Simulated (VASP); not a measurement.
All values below come from PBE GGA with D4 dispersion, VASP's PBE PAW potentials (set 64) (plane waves; VASP).

The input files of a VASP run:

File KPOINTS:
```
Automatic mesh
0
Gamma
10 10 10
0 0 0
```

### INCAR
```
ALGO = Normal
EDIFF = 1E-7
ENCUT = 520
GGA = PE
ISIF = 2
ISMEAR = 1
IVDW = 13
LASPH = .TRUE.
LCHARG = .FALSE.
LMAXMIX = 4
LREAL = .FALSE.
LWAVE = .FALSE.
NELM = 100
PREC = Accurate
SIGMA = 0.1
SYSTEM = GaSb
```

### POSCAR
```
GaSb
1
    0.0000000000     3.0878389552     3.0878389552
    3.0878389552     0.0000000000     3.0878389552
    3.0878389552     3.0878389552     0.0000000000
Ga Sb
1 1
Direct
  0.0000000000   0.0000000000   0.0000000000
  0.2500000000   0.2500000000   0.2500000000
```

POTCAR, in this order: Ga_d Sb (PBE.64 set). Program: vasp_std.

Unless said otherwise, spin-orbit coupling is left out, though it shifts the bands of the heavy elements here.

Problem. Predict the energy per atom (σ→0), dispersion energy, pressure, band gap (on the k-mesh).

Solution. 
```
Item                                                         Value
------------------------  ----------------------------------------
energy per atom (σ→0)                       -395.1 kJ/mol of atoms
dispersion energy                                        -0.821 eV
band gap (on the k-mesh)  none (metal, semimetal or under 0.01 eV)
pressure                                                 -1.44 GPa
```

OSZICAR:
```
...
DAV:   8    -0.736763801900E+01   -0.92737E-03   -0.46855E-03  1503   0.947E-01    0.714E-02
DAV:   9    -0.736811644038E+01   -0.47842E-03   -0.71160E-04  1373   0.235E-01    0.336E-02
DAV:  10    -0.736816176982E+01   -0.45329E-04   -0.56184E-05  1472   0.534E-02    0.979E-03
DAV:  11    -0.736818044722E+01   -0.18677E-04   -0.31376E-05  1297   0.494E-02    0.370E-03
DAV:  12    -0.736818146992E+01   -0.10227E-05   -0.15359E-06  1477   0.106E-02    0.681E-04
DAV:  13    -0.736818134249E+01    0.12743E-06   -0.60851E-08   946   0.186E-03    0.159E-04
DAV:  14    -0.736818140420E+01   -0.61716E-07   -0.22912E-08   866   0.114E-03
   1 F= -.81889801E+01 E0= -.81890301E+01  d E =0.150036E-03
```

The compound is GaSb in the zinc blende structure. This cell is one point of a volume scan, at 1.03 of the reference volume.
